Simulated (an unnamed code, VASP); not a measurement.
# SrCl2 (1T-SrCl2 5 layers, AA) in two plane-wave programs, part 2 of 2

One calculation is typed for both programs; each brings its own data sets. How far apart do they land? Of the first pair: The structure shown is the start of the unnamed-code relaxation below; VASP solves that cell, so the two are compared at the walk's first step.

VASP 6.6.1 and the unnamed code.

So far: Set-up; the unnamed code: relaxation, LDA.

## 3. VASP: single point, LDA, start cell, pair 1

Level of this step: LDA; plane waves and PAW (Cl, Sr_sv) (VASP).

The same cell, functional (in two slightly different forms), mesh and smearing now go to VASP, with its own data sets.

Lines of VASP's logs that name or quote its potential files are left out.

The input, INCAR:

```
SYSTEM = SrCl2
PREC = Accurate
ENCUT = 400
EDIFF = 1E-06
NELM = 120
ISMEAR = -1
SIGMA = 0.05
LREAL = .FALSE.
ALGO = Normal
GGA = PW92
NBANDS = 75
LORBIT = 11
LWAVE = .FALSE.
LCHARG = .FALSE.
ISIF = 2
LDIPOL = .TRUE.
IDIPOL = 3
DIPOL = 0.5 0.5 0.5
LVHAR = .TRUE.
LASPH = .TRUE.
GGA_COMPAT = .FALSE.
EFERMI = MIDGAP
NELMDL = -8
KPAR = 4
```

The input, POSCAR:

```
SrCl2
1.0
    4.0080650000      0.0000000000      0.0000000000
   -2.0040320000      3.4710860000      0.0000000000
    0.0000000000      0.0000000000     90.5542350000
Cl Sr
10 5
Direct
    0.6666666667      0.3333333333      0.3357104171
    0.3333333333      0.6666666667      0.3740393478
    0.6666666667      0.3333333333      0.4082729759
    0.3333333333      0.6666666667      0.4466019066
    0.6666666667      0.3333333333      0.4808355346
    0.3333333333      0.6666666667      0.5191644654
    0.6666666667      0.3333333333      0.5533980934
    0.3333333333      0.6666666667      0.5917270241
    0.6666666667      0.3333333333      0.6259606522
    0.3333333333      0.6666666667      0.6642895829
    0.0000000000      0.0000000000      0.3548748825
    0.0000000000      0.0000000000      0.4274374412
    0.0000000000      0.0000000000      0.5000000000
    0.0000000000      0.0000000000      0.5725625588
    0.0000000000      0.0000000000      0.6451251176
```

The input, KPOINTS:

```
Automatic mesh
0
Gamma
12 12 1
0 0 0
```

The projector-augmented-wave data sets are Cl and Sr_sv (LDA family, release 64).

Launch:

```
mpirun -np 4 vasp_std
```

Numbers of over 12 decimals in the logs are rounded to 6 here.

What it wrote:

```text
[banner, memory and clock lines left out]
running    4 mpi-ranks, on    1 nodes
 distrk:  each k-point on    1 cores,    4 groups
 distr:  one band on    1 cores,    1 groups

 POSCAR found type information on POSCAR ClSr
 POSCAR found :  2 types and      15 ions
|                                                                             |
|               ----> ADVICE to this user running VASP <----                  |
|                                                                             |
|     You enforced a specific xc type in the INCAR file but a different       |
|     [... a line on the potential file left out ...]
|     I HOPE YOU KNOW WHAT YOU ARE DOING!                                     |
|                                                                             |

 LDA part: xc-table for (Slater(with rela. corr.)+PW92), standard interpolation
|                                                                             |
|           W    W    AA    RRRRR   N    N  II  N    N   GGGG   !!!           |
|           W    W   A  A   R    R  NN   N  II  NN   N  G    G  !!!           |
|           W    W  A    A  R    R  N N  N  II  N N  N  G       !!!           |
|           W WW W  AAAAAA  RRRRR   N  N N  II  N  N N  G  GGG   !            |
|           WW  WW  A    A  R   R   N   NN  II  N   NN  G    G                |
|           W    W  A    A  R    R  N    N  II  N    N   GGGG   !!!           |
|                                                                             |
|     One of the lattice vectors is very long (>50 A), but AMIN is rather     |
|     large. This can spoil convergence since charge sloshing might occur     |
|     along the long lattice vector. If problems with convergence are         |
|     observed, try to decrease AMIN to a smaller value (e.g. 0.01).          |
|     Note: This warning only applies if the self-consistency cycle is        |
|     used.                                                                   |
|                                                                             |

 POSCAR, INCAR and KPOINTS ok, starting setup
 FFT: planning ... GRIDC
 FFT: planning ... GRID_SOFT
 FFT: planning ... GRID
 WAVECAR not read
 entering main loop
       N       E                     dE             d eps       ncg     rms          rms(c)
DAV:   1     0.998235840653E+03    0.99824E+03   -0.42597E+04  3418   0.996E+02
DAV:   2     0.957082920793E+02   -0.90253E+03   -0.88440E+03  3859   0.262E+02
DAV:   3    -0.614471008796E+02   -0.15716E+03   -0.15622E+03  3500   0.972E+01
DAV:   4    -0.683693218961E+02   -0.69222E+01   -0.69024E+01  3913   0.251E+01
DAV:   5    -0.688250863266E+02   -0.45576E+00   -0.45555E+00  4884   0.453E+00
DAV:   6    -0.688343197742E+02   -0.92334E-02   -0.92319E-02  4433   0.794E-01
DAV:   7    -0.688347339973E+02   -0.41422E-03   -0.41418E-03  4652   0.135E-01
DAV:   8    -0.688347562041E+02   -0.22207E-04   -0.22205E-04  4417   0.314E-02    0.408E+01
DAV:   9    -0.671892942767E+02    0.16455E+01   -0.35368E+00  3294   0.525E+00    0.265E+01
DAV:  10    -0.671037279278E+02    0.85566E-01   -0.30301E+00  3313   0.522E+00    0.290E+00
DAV:  11    -0.670098991447E+02    0.93829E-01   -0.70490E-01  3203   0.238E+00    0.193E+00
DAV:  12    -0.670130787141E+02   -0.31796E-02   -0.32999E-02  4068   0.514E-01    0.127E+00
DAV:  13    -0.670132499749E+02   -0.17126E-03   -0.23206E-03  3875   0.173E-01    0.811E-01
DAV:  14    -0.670133566811E+02   -0.10671E-03   -0.13283E-03  3377   0.121E-01    0.316E-01
[...]
DAV:  20    -0.670141728578E+02   -0.11718E-03   -0.35295E-06  2640   0.536E-03    0.550E-03
DAV:  21    -0.670142944602E+02   -0.12160E-03   -0.53205E-06  2742   0.669E-03    0.551E-03
DAV:  22    -0.670143711115E+02   -0.76651E-04   -0.43136E-06  2683   0.618E-03    0.950E-03
DAV:  23    -0.670143859175E+02   -0.14806E-04   -0.49741E-07  2169   0.238E-03    0.756E-03
DAV:  24    -0.670143903657E+02   -0.44482E-05   -0.12684E-07  2018   0.114E-03    0.720E-03
DAV:  25    -0.670144067585E+02   -0.16393E-04   -0.21529E-07  2019   0.143E-03    0.400E-03
DAV:  26    -0.670144224334E+02   -0.15675E-04   -0.40539E-07  2224   0.163E-03    0.150E-03
DAV:  27    -0.670144226514E+02   -0.21797E-06   -0.69139E-08  2042   0.876E-04
   1 F= -.67014423E+02 E0= -.67014423E+02  d E =-.196534E-21
```

Hardware: 4 MPI ranks of AMD EPYC 7R43 (Zen 3), shared host.

OUTCAR, selected parts (step 3):

```text
ion  position               nearest neighbor table
   1  0.667  0.333  0.336-  11 2.89  11 2.89  11 2.89
   2  0.333  0.667  0.374-  11 2.89  11 2.89  11 2.89
   3  0.667  0.333  0.408-  12 2.89  12 2.89  12 2.89
   4  0.333  0.667  0.447-  12 2.89  12 2.89  12 2.89
   5  0.667  0.333  0.481-  13 2.89  13 2.89  13 2.89
   6  0.333  0.667  0.519-  13 2.89  13 2.89  13 2.89
   7  0.667  0.333  0.553-  14 2.89  14 2.89  14 2.89
   8  0.333  0.667  0.592-  14 2.89  14 2.89  14 2.89
   9  0.667  0.333  0.626-  15 2.89  15 2.89  15 2.89
  10  0.333  0.667  0.664-  15 2.89  15 2.89  15 2.89
  11  0.000  0.000  0.355-   2 2.89   1 2.89   2 2.89   1 2.89   2 2.89   1 2.89
  12  0.000  0.000  0.427-   3 2.89   4 2.89   3 2.89   4 2.89   3 2.89   4 2.89
  13  0.000  0.000  0.500-   5 2.89   6 2.89   6 2.89   5 2.89   5 2.89   6 2.89
  14  0.000  0.000  0.573-   8 2.89   7 2.89   8 2.89   7 2.89   8 2.89   7 2.89
  15  0.000  0.000  0.645-  10 2.89   9 2.89  10 2.89   9 2.89  10 2.89   9 2.89

  LATTYP: Found a hexagonal cell.
 ALAT       =     4.0080650000
 C/A-ratio  =    22.5930056025

 Subroutine GETGRP returns: Found 12 space group operations
 (whereof 12 operations were pure point group operations)

The static configuration has the point symmetry D_3d.

 Found     19 irreducible k-points:

   k-points           NKPTS =     19   k-points in BZ     NKDIM =     19   number of bands    NBANDS=     75

   dimension x,y,z NGX =    28 NGY =   28 NGZ =  600
   dimension x,y,z NGXF=    56 NGYF=   56 NGZF= 1200

   ENCUT  =  400.0 eV  29.40 Ry    5.42 a.u.   6.54  6.54147.67*2*pi/ulx,y,z

   NELECT =     120.0000    total number of electrons

 k-points in reciprocal lattice and weights: Automatic mesh
   0.00000000  0.00000000  0.00000000       0.007
   0.08333333 -0.00000000  0.00000000       0.042
   0.16666667 -0.00000000  0.00000000       0.042
   0.25000000  0.00000000  0.00000000       0.042
   0.33333333  0.00000000  0.00000000       0.042
   0.41666667 -0.00000000  0.00000000       0.042
   0.50000000  0.00000000  0.00000000       0.021
   0.08333333  0.08333333  0.00000000       0.042
   0.16666667  0.08333333  0.00000000       0.083
[...]
0.33333333  0.25000000  0.00000000       0.083
   0.33333333  0.33333333  0.00000000       0.014

 dipolmoment           0.000000      0.000000     -0.000000 electrons x Angstroem

 average (electrostatic) potential at core
       1-102.5965       2-102.6071       3-102.6072       4-102.6072       5-102.6072
       6-102.6072       7-102.6072       8-102.6072       9-102.6071      10-102.5965
      11 -43.8609      12 -43.8610      13 -43.8609      14 -43.8610      15 -43.8609

 E-fermi :  -3.4104

 k-point     1 :       0.0000    0.0000    0.0000
  band No.  band energies     occupation
    ...
     56      -5.8758      2.00000
     57      -5.8534      2.00000
     58      -5.8534      2.00000
     59      -5.8380      2.00000
     60      -5.8380      2.00000
     61      -0.7296      0.00000
     62      -0.5745      0.00000
     63      -0.3412      0.00000
     64      -0.0772      0.00000
     65       0.1280      0.00000
    ...

 k-point     2 :       0.0833   -0.0000    0.0000
  band No.  band energies     occupation
    ...
     56      -5.9190      2.00000
     57      -5.9036      2.00000
     58      -5.8865      2.00000
     59      -5.8787      2.00000
     60      -5.8617      2.00000
     61      -0.5682      0.00000
     62      -0.4326      0.00000
     63      -0.2301      0.00000
     64      -0.0064      0.00000
     65       0.1604      0.00000
    ...

 k-point     3 :       0.1667   -0.0000    0.0000
  band No.  band energies     occupation
    ...
     56      -5.9826      2.00000
     57      -5.9725      2.00000
     58      -5.9428      2.00000
     59      -5.9310      2.00000
     60      -5.9226      2.00000
     61      -0.2314      0.00000
     62      -0.1521      0.00000
     63      -0.0547      0.00000
     64       0.0145      0.00000
     65       0.0500      0.00000
    ...

  Total        1.7617943      1.7617942    -15.0241903      0.0000003      0.0000000      0.0000000
  in kB        2.2405616      2.2405614    -19.1070114      0.0000003      0.0000000      0.0000000
  external PRESSURE =      -4.8752961 kB  Pullay stress =       0.0000000 kB

  energy-cutoff  :      400.00
  volume of cell :     1259.82
      direct lattice vectors                 reciprocal lattice vectors
     4.008065000  0.000000000  0.000000000     0.249496952  0.144047101  0.000000000
    -2.004032000  3.471086000  0.000000000     0.000000000  0.288094274  0.000000000
     0.000000000  0.000000000 90.554235000     0.000000000  0.000000000  0.011043106

 POSITION                                       TOTAL-FORCE (eV/Angst)
 -----------------------------------------------------------------------------------
      2.00403      1.15703     30.40000         0.000000      0.000000      0.806767
      0.00000      2.31406     33.87085        -0.000000      0.000000     -0.741091
      2.00403      1.15703     36.97085        -0.000000      0.000000      0.741901
      0.00000      2.31406     40.44169        -0.000000      0.000000     -0.741243
      2.00403      1.15703     43.54169         0.000000     -0.000000      0.741545
      0.00000      2.31406     47.01254         0.000000      0.000000     -0.741545
      2.00403      1.15703     50.11254         0.000000     -0.000000      0.741243
      0.00000      2.31406     53.58339         0.000000      0.000000     -0.741901
      2.00403      1.15703     56.68339         0.000000      0.000000      0.741091
      0.00000      2.31406     60.15423        -0.000000      0.000000     -0.806767
      0.00000      0.00000     32.13542         0.000000     -0.000000      0.001493
      0.00000      0.00000     38.70627         0.000000      0.000000     -0.000010
      0.00000      0.00000     45.27712         0.000000      0.000000      0.000000
      0.00000      0.00000     51.84796         0.000000      0.000000      0.000010
      0.00000      0.00000     58.41881         0.000000      0.000000     -0.001493
 -----------------------------------------------------------------------------------
    total drift:                                0.000000      0.000000     -0.000011

  FREE ENERGIE OF THE ION-ELECTRON SYSTEM (eV)
  ---------------------------------------------------
  free  energy   TOTEN  =       -67.0144226514 eV

  energy  without entropy=      -67.0144226514  energy(sigma->0) =      -67.01442265

 vacuum level on the upper side and lower side of the slab         2.652         2.652

 total charge
# of ion       s       p       d       tot
------------------------------------------
    1        1.592   3.523   0.000   5.115
    2        1.593   3.520   0.000   5.112
    3        1.593   3.520   0.000   5.112
    4        1.593   3.520   0.000   5.112
    5        1.593   3.520   0.000   5.112
    6        1.593   3.520   0.000   5.112
    7        1.593   3.520   0.000   5.112
    8        1.593   3.520   0.000   5.112
    9        1.593   3.520   0.000   5.112
   10        1.592   3.523   0.000   5.115
   11        2.009   5.776   0.204   7.989
   12        2.009   5.775   0.205   7.989
   13        2.009   5.775   0.205   7.989
   14        2.009   5.775   0.205   7.989
   15        2.009   5.776   0.204   7.989
--------------------------------------------------
tot         25.974  64.080   1.022  91.076

[... 3 further parts left out ...]
```

## 4. Side by side

Known differences besides the potentials themselves: the unnamed code cuts the interaction across the vacuum, VASP repeats the sheet with a dipole correction (LDIPOL); the cutoff is 420 eV in the unnamed code and 400 eV in VASP; VASP's log shows a relativistic correction to its local exchange, the unnamed code's none. Total energies have different zeros and are not compared.

Forces on 7 of the 15 atoms, those with the largest forces and the largest differences (eV/Å; atoms numbered as in POSCAR):

```
atom       unnamed x, y, z          VASP x, y, z
 Cl1   0.000, 0.000, 0.832   0.000, 0.000, 0.807
 Cl2  0.000, 0.000, -0.769  0.000, 0.000, -0.741
 Cl3   0.000, 0.000, 0.769   0.000, 0.000, 0.742
 Cl6  0.000, 0.000, -0.768  0.000, 0.000, -0.742
 Cl8  0.000, 0.000, -0.769  0.000, 0.000, -0.742
 Cl9   0.000, 0.000, 0.769   0.000, 0.000, 0.741
Cl10  0.000, 0.000, -0.832  0.000, 0.000, -0.807
```

The forces differ by 12 meV/Å r.m.s., which is 3.5 % of the r.m.s. force of 0.356 eV/Å (both taken over all components). Where the cell holds vacuum, a pressure given here is an average over it and none of the material.

## 5. The unnamed code: relaxation, LDA

This run makes the geometry at which the two programs are then compared.

The structure compared here is the end of the unnamed-code relaxation.

This is the run of step 2 again, met here at its other cell.

## 6. VASP: single point, LDA, relaxed cell, pair 2

The same cell, functional (in two slightly different forms), mesh and smearing now go to VASP, with its own data sets.

INCAR is that of step 3.

The input, POSCAR:

```
SrCl2
1.0
    4.3180126438      0.0000000000      0.0000000000
   -2.1590063219      3.7395086434      0.0000000000
    0.0000000000      0.0000000000     90.5542345512
Cl Sr
10 5
Direct
    0.6666666667      0.3333333333      0.3653584723
    0.3333333333      0.6666666667      0.3955537329
    0.6666666667      0.3333333333      0.4251191131
    0.3333333333      0.6666666667      0.4553537950
    0.6666666667      0.3333333333      0.4848830712
    0.3333333333      0.6666666667      0.5151169288
    0.6666666667      0.3333333333      0.5446462050
    0.3333333333      0.6666666667      0.5748808869
    0.6666666667      0.3333333333      0.6044462671
    0.3333333333      0.6666666667      0.6346415277
    0.0000000000      0.0000000000      0.3804353598
    0.0000000000      0.0000000000      0.4402374985
    0.0000000000      0.0000000000      0.5000000000
    0.0000000000      0.0000000000      0.5597625015
    0.0000000000      0.0000000000      0.6195646402
```

KPOINTS is that of step 3.

Launch:

```
mpirun -np 4 vasp_std
```

What it wrote:

```text
[banner, memory and clock lines left out]
running    4 mpi-ranks, on    1 nodes
[...]
[... a notice as in an earlier step ...]

 LDA part: xc-table for (Slater(with rela. corr.)+PW92), standard interpolation
 [... a notice as in an earlier step ...]

 POSCAR, INCAR and KPOINTS ok, starting setup
[...]
entering main loop
       N       E                     dE             d eps       ncg     rms          rms(c)
DAV:   1     0.101728241640E+04    0.10173E+04   -0.41630E+04  3490   0.973E+02
DAV:   2     0.111930606044E+03   -0.90535E+03   -0.88615E+03  3919   0.254E+02
DAV:   3    -0.624791902167E+02   -0.17441E+03   -0.17359E+03  3492   0.993E+01
DAV:   4    -0.701900079639E+02   -0.77108E+01   -0.76882E+01  3865   0.262E+01
[...]
DAV:  32    -0.685582233541E+02   -0.15959E-05   -0.63819E-09  1970   0.379E-04    0.227E-04
DAV:  33    -0.685582244251E+02   -0.10710E-05   -0.80487E-10  1919   0.270E-04    0.374E-04
DAV:  34    -0.685582247125E+02   -0.28744E-06    0.72225E-09  1908   0.180E-04
   1 F= -.68558225E+02 E0= -.68558225E+02  d E =0.000000E+00
```

From OUTCAR (step 6):

```text
  Total        0.4119008      0.4119008      0.2034280     -0.0000000      0.0000000      0.0000000
  in kB        0.4513319      0.4513319      0.2229020     -0.0000000      0.0000000      0.0000000
  external PRESSURE =       0.3751886 kB  Pullay stress =       0.0000000 kB

 POSITION                                       TOTAL-FORCE (eV/Angst)
 -----------------------------------------------------------------------------------
      2.15901      1.24650     33.08476        -0.000000     -0.000000     -0.028302
     -0.00000      2.49301     35.81907         0.000000      0.000000      0.027504
      2.15901      1.24650     38.49634         0.000000      0.000000     -0.026890
     -0.00000      2.49301     41.23421         0.000000      0.000000      0.026110
      2.15901      1.24650     43.90822         0.000000     -0.000000     -0.025848
     -0.00000      2.49301     46.64602         0.000000      0.000000      0.025848
      2.15901      1.24650     49.32002        -0.000000      0.000000     -0.026110
     -0.00000      2.49301     52.05790        -0.000000     -0.000000      0.026890
      2.15901      1.24650     54.73517        -0.000000     -0.000000     -0.027504
     -0.00000      2.49301     57.46948        -0.000000      0.000000      0.028302
      0.00000      0.00000     34.45003         0.000000      0.000000      0.000570
      0.00000      0.00000     39.86537         0.000000      0.000000     -0.000713
      0.00000      0.00000     45.27712         0.000000      0.000000      0.000000
      0.00000      0.00000     50.68886         0.000000     -0.000000      0.000713
      0.00000      0.00000     56.10420         0.000000     -0.000000     -0.000570
 -----------------------------------------------------------------------------------
    total drift:                                0.000000      0.000000      0.000000

  FREE ENERGIE OF THE ION-ELECTRON SYSTEM (eV)
  ---------------------------------------------------
  free  energy   TOTEN  =       -68.5582247125 eV

  energy  without entropy=      -68.5582247125  energy(sigma->0) =      -68.55822471

[... 1 part as in an earlier step ...]

[... 2 further parts left out ...]
[key lines of the parts left out:]
E-fermi :  -3.0943
```

## 7. Differences

Both answers:

```
              quantity  unnamed  VASP  difference
gap on the k mesh (eV)   5.001  5.005      -0.004
```

The largest component of a force difference here is 28 meV/Å. A gap on the mesh is an upper bound, since the band edges may lie between its points. Where the cell holds vacuum, a pressure given here is an average over it and none of the material.

## 8. What came out

```
r.m.s. force difference (single point, LDA, start cell, pair 1)   : 3.5 % of the r.m.s. force
r.m.s. force difference (single point, LDA, relaxed cell, pair 2) : 13 meV/Å
```

**Reading.** The r.m.s. force difference is 3.5 % of the r.m.s. force (single point, LDA, start cell, pair 1), beyond the 3 % picked in this series as the mark of a large difference. What causes the difference of the single point, LDA, start cell, pair 1 pair stays open here. What causes the difference of the single point, LDA, relaxed cell, pair 2 pair stays open here. Such differences can come from data sets, numerical settings and the points named under the comparisons, not from the functional's error against experiment.

[Lines on the potential files, build, host, timing and source positions are cut from VASP's logs without a mark.]

[Logs are printed without paths, hosts, clocks, repeated set-up lines and the standing remarks that a program may print on its own settings, such as how far it seeks lower states.]

[Hosts, paths, dates, database ids (printed as entryN), source tags and the programs' standing remarks are cut or masked in the printed files.]

[VASP runs that did not converge can be left out without a line of their own.]
